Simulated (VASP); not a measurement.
Calculation: r2SCAN meta-GGA, VASP's PBE PAW potentials (set 64) (plane waves; VASP).

The input files of a VASP run:

KPOINTS:
```
Automatic mesh
0
gamma
8 8 8
0 0 0
```

### POSCAR
```
CuI
1
    0.0000000000     3.0046451837     3.0046451837
    3.0046451837     0.0000000000     3.0046451837
    3.0046451837     3.0046451837     0.0000000000
Cu I
1 1
Direct
  0.0000000000   0.0000000000   0.0000000000
  0.2416795500   0.2583204500   0.2583204500
```

INCAR:
```
SYSTEM = CuI
PREC = Accurate
ENCUT = 480
EDIFF = 1E-7
NELM = 100
ALGO = Normal
LREAL = .FALSE.
LASPH = .TRUE.
ISMEAR = 0
SIGMA = 0.05
METAGGA = R2SCAN
LMIXTAU = .TRUE.
LMAXMIX = 4
LWAVE = .FALSE.
LCHARG = .FALSE.
ISIF = 2
```

POTCAR, in this order: Cu I (PBE.64 set). Program: vasp_std.

Output of the run:

**OSZICAR**
```
       N       E                     dE             d eps       ncg     rms          rms(c)
DAV:   1     0.733827120927E+02    0.73383E+02   -0.77616E+03  2470   0.141E+03
DAV:   2    -0.312815988296E+02   -0.10466E+03   -0.98508E+02  2530   0.267E+02
DAV:   3    -0.388531570110E+02   -0.75716E+01   -0.74680E+01  3312   0.842E+01
DAV:   4    -0.390836341970E+02   -0.23048E+00   -0.23035E+00  3085   0.132E+01
DAV:   5    -0.390902115804E+02   -0.65774E-02   -0.65772E-02  3507   0.230E+00    0.603E+00
DAV:   6    -0.360923636851E+02    0.29978E+01   -0.87596E+00  2490   0.827E+01    0.490E+00
DAV:   7    -0.357943933449E+02    0.29797E+00   -0.15656E+00  2835   0.479E+01    0.244E+00
DAV:   8    -0.358094593475E+02   -0.15066E-01   -0.59087E-01  2846   0.221E+01    0.142E+00
DAV:   9    -0.357268833065E+02    0.82576E-01   -0.20836E-01  3111   0.124E+01    0.213E-01
DAV:  10    -0.357902927933E+02   -0.63409E-01   -0.27431E-02  2470   0.179E+00    0.105E-01
DAV:  11    -0.357904405433E+02   -0.14775E-03   -0.55362E-04  3149   0.254E-01    0.708E-02
DAV:  12    -0.357899982815E+02    0.44226E-03   -0.11433E-03  2925   0.107E+00    0.941E-02
DAV:  13    -0.357905569420E+02   -0.55866E-03   -0.12326E-03  2970   0.109E+00    0.141E-02
DAV:  14    -0.357905513471E+02    0.55949E-05   -0.38801E-05  2535   0.658E-02    0.949E-03
DAV:  15    -0.357905689777E+02   -0.17631E-04   -0.16912E-05  3087   0.906E-02    0.357E-03
DAV:  16    -0.357905682886E+02    0.68919E-06   -0.11242E-06  3150   0.111E-02    0.147E-03
DAV:  17    -0.357905695410E+02   -0.12524E-05   -0.13673E-06  2578   0.161E-02    0.134E-03
DAV:  18    -0.357905695781E+02   -0.37099E-07   -0.12689E-07  1790   0.452E-03
   1 F= -.35790570E+02 E0= -.35790570E+02  d E =-.107175E-13
```

OUTCAR:
```
------------------------ aborting loop because EDIFF is reached ----------------------------------------
  FORCE on cell =-STRESS in cart. coord.  units (eV):
  Direction    XX          YY          ZZ          XY          YZ          ZX
  --------------------------------------------------------------------------------------
  Total        0.0736283      0.0851649      0.0851649      0.0000000     -0.1917324      0.0000000
  in kB        2.1744307      2.5151360      2.5151360      0.0000000     -5.6623487      0.0000000
  external PRESSURE =       2.4015676 kB  Pullay stress =       0.0000000 kB
  volume of cell :       54.25
      direct lattice vectors                 reciprocal lattice vectors
     0.000000000  3.004645184  3.004645184    -0.166409000  0.166409000  0.166409000
     3.004645184  0.000000000  3.004645184     0.166409000 -0.166409000  0.166409000
     3.004645184  3.004645184  0.000000000     0.166409000  0.166409000 -0.166409000
 POSITION                                       TOTAL-FORCE (eV/Angst)
 -----------------------------------------------------------------------------------
      0.00000      0.00000      0.00000         0.135965     -0.000000     -0.000000
      1.55232      1.50232      1.50232        -0.135965      0.000000      0.000000
 -----------------------------------------------------------------------------------
    total drift:                                0.000370      0.000012      0.000012
  FREE ENERGIE OF THE ION-ELECTRON SYSTEM (eV)
  ---------------------------------------------------
  free  energy   TOTEN  =       -35.7905695781 eV

  energy  without entropy=      -35.7905695781  energy(sigma->0) =      -35.79056958
```
(Selected blocks of OUTCAR.)

OUTCAR:
```
 val. band max:        4.5714298797   @ k =   0.0000   0.0000   0.0000

 cond. band min:       6.2486725772   @ k =   0.0000   0.0000   0.0000


 Fermi energy:         4.8079305307

 k-point     1 :       0.0000    0.0000    0.0000
  band No.  band energies     occupation
      1     -10.1210      2.00000
      2       0.5543      2.00000
      3       0.6251      2.00000
      4       0.6989      2.00000
      5       2.5996      2.00000
      6       2.6024      2.00000
      7       4.5207      2.00000
      8       4.5493      2.00000
      9       4.5714      2.00000
     10       6.2487      0.00000
     11       9.7562      0.00000
     12       9.7634      0.00000
     13       9.7808      0.00000

 k-point     2 :       0.1250    0.0000    0.0000
  band No.  band energies     occupation
      1     -10.0407      2.00000
      2       0.3682      2.00000
      3       0.5604      2.00000
      4       0.6551      2.00000
      5       2.5934      2.00000
      6       2.5978      2.00000
      7       3.9331      2.00000
      8       4.4292      2.00000
      9       4.4452      2.00000
     10       6.8975      0.00000
     11       9.6658      0.00000
     12       9.9748      0.00000
     13      10.0191      0.00000

 k-point     3 :       0.0000    0.1250    0.0000
  band No.  band energies     occupation
      1     -10.0395      2.00000
      2       0.2766      2.00000
      3       0.6166      2.00000
      4       0.7043      2.00000
      5       2.5925      2.00000
      6       2.5936      2.00000
      7       3.9438      2.00000
      8       4.4017      2.00000
      9       4.4213      2.00000
     10       6.9146      0.00000
     11       9.6933      0.00000
     12       9.9802      0.00000
     13      10.0256      0.00000

 k-point     4 :       0.2500    0.0000    0.0000
  band No.  band energies     occupation
      1      -9.8344      2.00000
      2      -0.3592      2.00000
      3       0.5727      2.00000
...
```

Unless said otherwise, spin-orbit coupling is left out, though it shifts the bands of the heavy elements here.

The compound is CuI in the zinc blende structure. This cell was strained or had an atom moved on purpose.
